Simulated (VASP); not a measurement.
Calculation: PBE GGA, VASP's PBE PAW potentials (set 64) (plane waves; VASP 6.6.1).

The input files of a VASP run:

INCAR:
```
ALGO=Normal
EDIFF=1E-8
EDIFFG=-0.001
ENCUT=520
GGA=PE
IBRION=1
ISIF=2
ISMEAR=0
LASPH=.True.
LCHARG=.False.
LREAL=.False.
LWAVE=.False.
NELM=100
NSW=30
PREC=Accurate
SIGMA=0.05
SYSTEM=SiC
```

File KPOINTS:
```
K-points
0
Gamma
9 9 9
0 0 0
```

### POSCAR
```
SiC
1
    0.0000000000     2.2185149479     2.2185149479
    2.2185149479    -0.0000000000     2.2185149479
    2.2185149479     2.2185149479    -0.0000000000
Si C
1 1
Direct
  0.0000000000   0.0000000000   0.0000000000
  0.2500000000   0.2500000000   0.2500000000
```

POTCAR, in this order: Si C (PBE.64 set). Program: vasp_std.

The run wrote:

### OSZICAR
```
       N       E                     dE             d eps       ncg     rms          rms(c)
DAV:   1     0.512579141067E+01    0.51258E+01   -0.41460E+03   584   0.847E+02
DAV:   2    -0.163891772613E+02   -0.21515E+02   -0.20779E+02   856   0.107E+02
DAV:   3    -0.167489568925E+02   -0.35978E+00   -0.35978E+00   616   0.173E+01
DAV:   4    -0.167503572489E+02   -0.14004E-02   -0.14004E-02   928   0.111E+00
DAV:   5    -0.167503575434E+02   -0.29443E-06   -0.29443E-06   608   0.163E-02    0.827E+00
DAV:   6    -0.150851373633E+02    0.16652E+01   -0.75045E+00   592   0.152E+01    0.361E+00
DAV:   7    -0.150468339884E+02    0.38303E-01   -0.27834E-01   864   0.384E+00    0.167E+00
DAV:   8    -0.150395172616E+02    0.73167E-02   -0.17939E-02   568   0.123E+00    0.171E-01
DAV:   9    -0.150398074053E+02   -0.29014E-03   -0.91741E-04   912   0.252E-01    0.104E-01
DAV:  10    -0.150399268698E+02   -0.11946E-03   -0.24150E-04   784   0.119E-01    0.225E-02
DAV:  11    -0.150399276553E+02   -0.78547E-06   -0.54124E-05   688   0.441E-02    0.602E-03
DAV:  12    -0.150399277752E+02   -0.11988E-06   -0.20972E-06   648   0.110E-02    0.146E-03
DAV:  13    -0.150399278810E+02   -0.10583E-06   -0.18741E-07   816   0.371E-03    0.117E-03
DAV:  14    -0.150399278783E+02    0.26703E-08   -0.20400E-09   408   0.417E-04
   1 F= -.15039928E+02 E0= -.15039928E+02  d E =-.150399E+02
```

### OUTCAR
```
------------------------ aborting loop because EDIFF is reached ----------------------------------------
  FORCE on cell =-STRESS in cart. coord.  units (eV):
  Direction    XX          YY          ZZ          XY          YZ          ZX
  --------------------------------------------------------------------------------------
  Total       -1.0508876     -1.0508876     -1.0508876     -0.0000000      0.0000000     -0.0000000
  in kB      -77.0991824    -77.0991824    -77.0991824     -0.0000000      0.0000000     -0.0000000
  external PRESSURE =     -77.0991824 kB  Pullay stress =       0.0000000 kB
  volume of cell :       21.84
      direct lattice vectors                 reciprocal lattice vectors
     0.000000000  2.218514948  2.218514948    -0.225375989  0.225375989  0.225375989
     2.218514948  0.000000000  2.218514948     0.225375989 -0.225375989  0.225375989
     2.218514948  2.218514948  0.000000000     0.225375989  0.225375989 -0.225375989
  FREE ENERGIE OF THE ION-ELECTRON SYSTEM (eV)
  ---------------------------------------------------
  free  energy   TOTEN  =       -15.0399278783 eV

  energy  without entropy=      -15.0399278783  energy(sigma->0) =      -15.03992788

 reached required accuracy - stopping structural energy minimisation
```
(Selected blocks of OUTCAR.)

The compound is SiC in the zinc blende structure. This cell is one point of a volume scan, at 1.04 of the reference volume.
